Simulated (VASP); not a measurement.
# TiSi2: which input changes matter

Which changes to a sound input spoil a run on TiSi2, which are harmless, and which give a warning? All runs use LDA. The start is a cell from a database of measured crystal structures.

Method: LDA; plane waves and PAW (Ti_sv, Si), in VASP 6.6.1.

### 1. Set-up

It takes space group Fddd (No. 70, orthorhombic). The conventional cell has a = 4.800 Å, b = 8.268 Å, c = 8.552 Å, α = 90.00°, β = 90.00°, γ = 90.00°. Ti has 10 Si at 2.55 to 2.78 Å nearest. Nearest to Si lie 5 Si at 2.53 to 2.80 Å and 5 Ti at 2.55 to 2.78 Å. Farther neighbours are not listed.

Coordinates:

```cif
data_structure
_symmetry_space_group_name_H-M 'P 1'
_symmetry_Int_Tables_number 1
_cell_length_a 5.9477
_cell_length_b 4.9036
_cell_length_c 4.7802
_cell_angle_alpha 75.774
_cell_angle_beta 53.051
_cell_angle_gamma 51.175
_cell_volume 84.85
loop_
_atom_site_label
_atom_site_type_symbol
_atom_site_fract_x
_atom_site_fract_y
_atom_site_fract_z
_atom_site_occupancy
Ti1 Ti 0.75000 0.75000 0.75000 1
Ti2 Ti 0.50000 0.50000 0.50000 1
Si3 Si 0.08672 0.41328 0.08672 1
Si4 Si 0.41328 0.08672 0.41328 1
Si5 Si 0.16328 0.83672 0.16328 1
Si6 Si 0.83672 0.16328 0.83672 1
```

### 2. Reference run

A single point writes out density, ELF and potential. LDA, the lowest rung, knows the local density alone.

INCAR

```
SYSTEM = TiSi2
PREC = Accurate
ENCUT = 400
EDIFF = 1E-06
NELM = 100
ISMEAR = -1
SIGMA = 0.05
LREAL = .FALSE.
ALGO = Normal
GGA = CA
NBANDS = 26
LASPH = .TRUE.
LORBIT = 11
LWAVE = .FALSE.
LCHARG = .TRUE.
ISIF = 2
LELF = .TRUE.
LVHAR = .TRUE.
```

POSCAR

```
TiSi2
1.0
    0.0000000000      4.1340000000      4.2760500000
    2.4001000000      0.0000000000      4.2760500000
    2.4001000000      4.1340000000      0.0000000000
Ti Si
2 4
Direct
    0.7500000000      0.7500000000      0.7500000000
    0.5000000000      0.5000000000      0.5000000000
    0.0867200000      0.4132800000      0.0867200000
    0.4132800000      0.0867200000      0.4132800000
    0.1632800000      0.8367200000      0.1632800000
    0.8367200000      0.1632800000      0.8367200000
```

KPOINTS

```
Automatic mesh
0
Gamma
6 6 6
0 0 0
```

The projector-augmented-wave data sets are Ti_sv and Si (LDA family, release 64).

On the command line:

```
$ mpirun -np 4 vasp_std
```

The log of the run:

```text
[banner, memory and clock lines left out]
running    4 mpi-ranks, on    1 nodes
 distrk:  each k-point on    4 cores,    1 groups
 distr:  one band on    1 cores,    4 groups

 POSCAR found type information on POSCAR TiSi
 POSCAR found :  2 types and       6 ions
 LDA part: xc-table for (Slater(with rela. corr.)+CA(PZ))
 , standard interpolation
|                                                                             |
|           W    W    AA    RRRRR   N    N  II  N    N   GGGG   !!!           |
|           W    W   A  A   R    R  NN   N  II  NN   N  G    G  !!!           |
|           W    W  A    A  R    R  N N  N  II  N N  N  G       !!!           |
|           W WW W  AAAAAA  RRRRR   N  N N  II  N  N N  G  GGG   !            |
|           WW  WW  A    A  R   R   N   NN  II  N   NN  G    G                |
|           W    W  A    A  R    R  N    N  II  N    N   GGGG   !!!           |
|                                                                             |
|     The number of bands has been changed from the values supplied in        |
|     The orbitals not found in the WAVECAR file will be initialized with     |
|     random numbers, which is usually adequate. For correlated               |
|     calculations, however, you should redo the groundstate calculation.     |
|     I found NBANDS = 26. Now, NBANDS = 28.                                  |
|                                                                             |

 POSCAR, INCAR and KPOINTS ok, starting setup
 FFT: planning ... GRIDC
 FFT: planning ... GRID_SOFT
 FFT: planning ... GRID
 WAVECAR not read
 entering main loop
       N       E                     dE             d eps       ncg     rms          rms(c)
DAV:   1     0.336957925310E+03    0.33696E+03   -0.16279E+04  2576   0.126E+03
DAV:   2    -0.645164415588E+01   -0.34341E+03   -0.33509E+03  2604   0.390E+02
DAV:   3    -0.455903514325E+02   -0.39139E+02   -0.38368E+02  4424   0.112E+02
DAV:   4    -0.483557646149E+02   -0.27654E+01   -0.27536E+01  3576   0.270E+01
DAV:   5    -0.485221309105E+02   -0.16637E+00   -0.16632E+00  4024   0.574E+00    0.181E+01
DAV:   6    -0.456502489966E+02    0.28719E+01   -0.36105E+01  3676   0.415E+01    0.707E+00
DAV:   7    -0.449917641667E+02    0.65848E+00   -0.74525E+00  3504   0.199E+01    0.511E+00
DAV:   8    -0.449078852405E+02    0.83879E-01   -0.87760E-01  3540   0.688E+00    0.128E+00
DAV:   9    -0.448925214158E+02    0.15364E-01   -0.14551E-01  3556   0.314E+00    0.484E-01
DAV:  10    -0.448931582637E+02   -0.63685E-03   -0.55119E-03  3464   0.572E-01    0.220E-01
DAV:  11    -0.448930524404E+02    0.10582E-03   -0.42513E-03  3648   0.468E-01    0.136E-01
DAV:  12    -0.448929364043E+02    0.11604E-03   -0.10602E-03  3624   0.253E-01    0.148E-02
DAV:  13    -0.448929357213E+02    0.68295E-06   -0.30618E-05  3372   0.483E-02    0.113E-02
DAV:  14    -0.448929356177E+02    0.10363E-06   -0.13990E-06  2576   0.995E-03
   1 F= -.44892936E+02 E0= -.44885177E+02  d E =-.155175E-01
```

The job ended after 52 s (4 MPI ranks of AMD EPYC 7R43, shared host; peak memory 0.43 GiB).

The logs omit lines about the potential files and the build; timing stands in the text.

From OUTCAR (step 2):

```text
ion  position               nearest neighbor table
   1  0.750  0.750  0.750-   6 2.55   5 2.55   6 2.55   5 2.55   4 2.75   4 2.75   3 2.75   3 2.75
                             3 2.78   4 2.78
   2  0.500  0.500  0.500-   3 2.55   4 2.55   3 2.55   4 2.55   5 2.75   5 2.75   6 2.75   6 2.75
                             5 2.78   6 2.78
   3  0.087  0.413  0.087-   5 2.53   5 2.53   2 2.55   2 2.55   4 2.70   1 2.75   1 2.75   1 2.78
                             4 2.80   4 2.80
   4  0.413  0.087  0.413-   6 2.53   6 2.53   2 2.55   2 2.55   3 2.70   1 2.75   1 2.75   1 2.78
                             3 2.80   3 2.80
   5  0.163  0.837  0.163-   3 2.53   3 2.53   1 2.55   1 2.55   6 2.70   2 2.75   2 2.75   2 2.78
                             6 2.80   6 2.80
   6  0.837  0.163  0.837-   4 2.53   4 2.53   1 2.55   1 2.55   5 2.70   2 2.75   2 2.75   2 2.78
                             5 2.80   5 2.80

  LATTYP: Found a face centered orthorhombic cell.
 ALAT       =     4.8002000000
 B/A-ratio  =     1.7224282322
 C/A-ratio  =     1.7816132661

 Subroutine GETGRP returns: Found  8 space group operations
 (whereof  4 operations were pure point group operations)

The static configuration has the point symmetry D_2 .
 The point group associated with its full space group is D_2h.

 Found     46 irreducible k-points:

   k-points           NKPTS =     46   k-points in BZ     NKDIM =     46   number of bands    NBANDS=     28

   dimension x,y,z NGX =    40 NGY =   32 NGZ =   32
   dimension x,y,z NGXF=    80 NGYF=   64 NGZF=   64

   ENCUT  =  400.0 eV  29.40 Ry    5.42 a.u.   9.70  8.00  7.80*2*pi/ulx,y,z

   NELECT =      40.0000    total number of electrons

 k-points in reciprocal lattice and weights: Automatic mesh
   0.00000000  0.00000000  0.00000000       0.005
   0.16666667  0.00000000  0.00000000       0.037
   0.33333333  0.00000000  0.00000000       0.037
   0.50000000 -0.00000000 -0.00000000       0.019
   0.16666667  0.16666667  0.00000000       0.009
   0.33333333  0.16666667  0.00000000       0.037
   0.50000000  0.16666667  0.00000000       0.037
  -0.33333333  0.16666667  0.00000000       0.037
  -0.16666667  0.16666667 -0.00000000       0.019
[...]
-0.16666667  0.33333333  0.50000000       0.009
   0.00000000  0.50000000  0.50000000       0.005

 average (electrostatic) potential at core
       1 -70.2645       2 -70.2645       3 -80.8198       4 -80.8198       5 -80.8198
       6 -80.8198

 E-fermi :   9.9843

 k-point     1 :       0.0000    0.0000    0.0000
  band No.  band energies     occupation
    ...
     17       7.7137      2.00000
     18       7.9331      2.00000
     19       8.2173      2.00000
     20       8.6207      2.00000
     21       9.0152      2.00000
     22      11.9338      0.00000
     23      12.9860      0.00000
     24      13.1478      0.00000
     25      13.3133      0.00000
     26      13.3522      0.00000
    ...

 k-point     2 :       0.1667    0.0000    0.0000
  band No.  band energies     occupation
    ...
     17       7.9191      2.00000
     18       8.0045      2.00000
     19       8.7304      2.00000
     20       8.8268      2.00000
     21       9.0738      2.00000
     22      11.6624      0.00000
     23      12.7388      0.00000
     24      12.8133      0.00000
     25      12.9897      0.00000
     26      13.1183      0.00000
    ...

 k-point     3 :       0.3333    0.0000    0.0000
  band No.  band energies     occupation
    ...
     16       7.6309      2.00000
     17       8.1151      2.00000
     18       8.7238      2.00000
     19       9.2004      2.00000
     20       9.4804      1.99992
     21      10.1128      0.14209
     22      11.0833      0.00000
     23      12.1951      0.00000
     24      12.3891      0.00000
     25      12.5967      0.00000
    ...

  Total       -3.3607927     -3.0545148     -4.1717989      0.0000000      0.0000000      0.0000000
  in kB      -63.4570282    -57.6740224    -78.7700945      0.0000000      0.0000000      0.0000000
  external PRESSURE =     -66.6337150 kB  Pullay stress =       0.0000000 kB

  energy-cutoff  :      400.00
  volume of cell :       84.85
      direct lattice vectors                 reciprocal lattice vectors
     0.000000000  4.134000000  4.276050000    -0.208324653  0.120948234  0.116930345
     2.400100000  0.000000000  4.276050000     0.208324653 -0.120948234  0.116930345
     2.400100000  4.134000000  0.000000000     0.208324653  0.120948234 -0.116930345

 POSITION                                       TOTAL-FORCE (eV/Angst)
 -----------------------------------------------------------------------------------
      3.60015      6.20100      6.41407        -0.000000     -0.000000     -0.000000
      2.40010      4.13400      4.27605        -0.000000     -0.000000      0.000000
      1.20005      0.71700      2.13802         0.000000     -0.073696      0.000000
      1.20005      3.41700      2.13802         0.000000      0.073696      0.000000
      2.40010      1.35000      4.27605        -0.000000      0.073696      0.000000
      2.40010      6.91800      4.27605        -0.000000     -0.073696      0.000000
 -----------------------------------------------------------------------------------
    total drift:                               -0.000000      0.000000      0.000000

  FREE ENERGIE OF THE ION-ELECTRON SYSTEM (eV)
  ---------------------------------------------------
  free  energy   TOTEN  =       -44.8929356177 eV

  energy  without entropy=      -44.8774181377  energy(sigma->0) =      -44.88517688

 total charge
# of ion       s       p       d       tot
------------------------------------------
    1        2.172   6.162   2.085  10.420
    2        2.172   6.162   2.085  10.420
    3        0.779   0.863   0.000   1.642
    4        0.779   0.863   0.000   1.642
    5        0.779   0.863   0.000   1.642
    6        0.779   0.863   0.000   1.642
--------------------------------------------------
tot          7.462  15.777   4.170  27.409

[... 3 further parts left out ...]
```

The k-mesh is coarse for a metal. At this level the cell is under a tension of 6.7 GPa, so at these settings it is away from equilibrium.

This step gave:

```
SCF cycles              : 14
electrons               : 40
bands                   : 28
irreducible k-points    : 46
symmetry operations     : 8
free energy (TOTEN)     : -44.89 eV
energy at zero smearing : -44.89 eV
Fermi energy            : 9.984 eV
pressure                : -6.663 GPa
metallic                : yes
```

Force by atom:

```csv
atom,x (eV/Å),y (eV/Å),z (eV/Å),size
Ti1,0.0000,0.0000,0.0000,0.0000
Ti2,0.0000,0.0000,0.0000,0.0000
Si3,0.0000,-0.0737,0.0000,0.0737
Si4,0.0000,0.0737,0.0000,0.0737
Si5,0.0000,0.0737,0.0000,0.0737
Si6,0.0000,-0.0737,0.0000,0.0737
```

Electrostatic potential energy in the bc plane of the conventional cell at fractional x = 0.000, with atoms of Ti and Si within 0.2 Å of it. With pseudopotentials it is smooth inside the atoms' cores, unlike the true potential.

Ten even steps from '_' (-85 eV) to '@' (2 eV), each cell a mean:
```
@@%%==____==%%@@@@##--::--++%%@@@@**..__..##@@
@@@@##++++##@@@@@@%%**++++##@@@@@@%%**==**%%@@
@@@@@@@@@@@@@@@@@@@@@@%%%%@@@@@@@@@@@@@@@@@@@@
@@@@@@@@@@@@@@@@@@@@@@@@@@@@@@@@@@@@@@@@@@@@@@
@@@@@@@@@@@@@@@@@@@@@@@@@@@@@@@@@@@@@@@@@@@@@@
@@@@@@@@@@@@@@@@@@@@@@@@@@@@@@@@@@@@@@@@@@@@@@
@@@@@@@@@@@@@@@@@@@@@@@@@@@@@@@@@@@@@@@@@@@@@@
@@@@@@@@@@@@@@@@@@@@@@@@@@@@@@@@@@@@@@@@@@@@@@
%%@@@@@@@@@@@@@@@@@@@@@@@@@@@@@@@@@@@@@@@@@@@@
++**%%@@@@@@##++++%%@@@@@@%%**++**%%@@@@@@##++
::==##@@@@%%==____==%%@@@@**..__..##@@@@%%++--
::--**@@@@%%--____--%%@@@@**______**@@@@%%==::
--++%%@@@@@@++::::**@@@@@@##--..--%%@@@@@@**==
##%%@@@@@@@@%%####%%@@@@@@@@%%##%%@@@@@@@@%%##
@@@@@@@@@@@@@@@@@@@@@@@@@@@@@@@@@@@@@@@@@@@@@@
@@@@@@@@@@@@@@@@@@@@@@@@@@@@@@@@@@@@@@@@@@@@@@
@@@@@@@@@@@@@@@@@@@@@@@@@@@@@@@@@@@@@@@@@@@@@@
@@@@@@@@@@@@@@@@@@@@@@@@@@@@@@@@@@@@@@@@@@@@@@
@@@@@@@@@@@@@@@@@@@@@@@@@@@@@@@@@@@@@@@@@@@@@@
@@@@@@@@@@@@@@@@@@@@@@@@@@@@@@@@@@@@@@@@@@@@@@
@@@@%%%%%%@@@@@@@@@@%%####@@@@@@@@@@%%##%%@@@@
@@@@**::::**@@@@@@%%++--==**@@@@@@%%==::==%%@@
@@%%--____--%%@@@@**--::::++%%@@@@**______**@@
```
Columns run along b (8.3 Å; values clipped at the 3rd and 97th percentile), rows up along c (8.6 Å), edges of the conventional cell, whose origin can differ from the input's. Atoms in or near the plane, at fractional coordinates: Ti at (0.50, 0.00), Ti at (0.00, 0.50), Si at (0.16, 0.00), Si at (0.66, 0.50), Si at (0.84, 0.00), Si at (0.34, 0.50).

Valence density in the bc plane of the conventional cell at fractional x = 0.000, with atoms of Ti and Si within 0.2 Å of it. It is the smooth field of the valence electrons, not physical close to the nuclei.

Ten steps, logarithmic in the rise over the least value, from '_' (0 e/Å³) to '@' (12 e/Å³), each cell a mean:
```
::----::::----::::==##@@%%**--::----::..::--::
::::----------::::--++****==::::::----------::
::::--------::::::::------::::::::::------::::
::::::--::::::::::::::::::::::::::::::--::::::
::::::::::::::::::::::::::::::::::::::::::::::
::::::::::::::::::::::::::::::::::::::::::::::
::::::::::::::::::::::::::::::::::::::::::::::
::::::::::::::::--::::::::::::--::::::::::::::
----::::::::--------::::::::------::::::::::--
**++--::::----------::::::----------::::::==**
@@##==::::----::::----::::--::..::----::--**%%
@@%%++::::----__..::--::----::__::----::--**@@
%%**==::::----::::----::::----::----::::--++##
++==::::::::--------::::::----------::::::--==
::::::::::::::----::::::::::------::::::::::::
::::::::::::::::::::::::::::::::::::::::::::::
::::::::::::::::::::::::::::::::::::::::::::::
::::::::::::::::::::::::::::::::::::::::::::::
::::::::::::::::::::::::::::::::::::::::::::::
::::::----::::::::::::::::::::::::::------::::
::::--------::::::::--====--::::::--------::::
::------------::::==**%%##++--::::----::----::
::--::....----::::++%%@@@@**--::----::__::----
```
Columns run along b (8.3 Å), rows up along c (8.6 Å), edges of the conventional cell, whose origin can differ from the input's. Atoms in or near the plane, at fractional coordinates: Ti at (0.50, 0.00), Ti at (0.00, 0.50), Si at (0.16, 0.00), Si at (0.66, 0.50), Si at (0.84, 0.00), Si at (0.34, 0.50).

ELF in the bc plane of the conventional cell at fractional x = 0.000, with atoms of Ti and Si within 0.2 Å of it. It is the smooth field of the valence electrons, not physical close to the nuclei.

Ten even steps from '_' (0.14) to '@' (0.93), each cell a mean:
```
==++--..::++##++__..**@@%%--__::****--..::++==
::==++++**##**==..__::----..__--**##******++--
__::++####**==--::..________::--==++**##**==..
__..==++++--::--====--::--====--::::==++++--__
::--====::____::++**++++++**++--..__..====--::
==++++==::____::++++++====++++--____..--++++==
++++**++::____::====--::::==++--..__..--++**++
::--====::::--==++==..__..--++++--::::--++==--
____..::--==**####++::__..==**##**++==--::____
--::__..==**##****++==::--++******##++::__..--
%%++..__++##++::..==++====++::..--##**::__--##
@@##..__++##==____--++==++==..__::****::__==@@
**==__..++##**==--++==--==++==--++##**::__::++
..____::==**######**--..::==**####**++--____..
__..--------==****==..____--****++==------::..
==++++==::....--++==::__..--++==::....==++++==
++++**++::____::==++==----==++--..__..--++**++
--==++==::____::++**++++++**++--..__..--++==--
..::==++--....::++++++====++++--....::====--..
__::==****==--------......::--------++**++--__
..--**######++==::____....__..--++**####**==..
--==++====**##==..__==**++::__::**##++====++--
==++--____++##++__..##@@%%==__::##**::__..==++
```
Columns run along b (8.3 Å), rows up along c (8.6 Å), edges of the conventional cell, whose origin can differ from the input's. Atoms in or near the plane, at fractional coordinates: Ti at (0.50, 0.00), Ti at (0.00, 0.50), Si at (0.16, 0.00), Si at (0.66, 0.50), Si at (0.84, 0.00), Si at (0.34, 0.50).

The pressure is -6.66 GPa and the largest force 0.074 eV/Å, so the cell is not at a minimum at these settings.

(Continued in part 2 of 3.)

[Lines on the potential files, build, host, timing and source positions are cut from VASP's logs without a mark.]

[Logs are printed without paths, hosts, clocks, repeated set-up lines and the standing remarks that a program may print on its own settings, such as how far it seeks lower states.]

[Hosts, paths, dates, database ids (printed as entryN), source tags and the programs' standing remarks are cut or masked in the printed files.]

[A measured line is paired with the nearest computed mode of its activity, which favours agreement.]

[In band tables of VASP the shares of atoms and orbitals are scaled to a sum of 1 inside the atoms' spheres.]
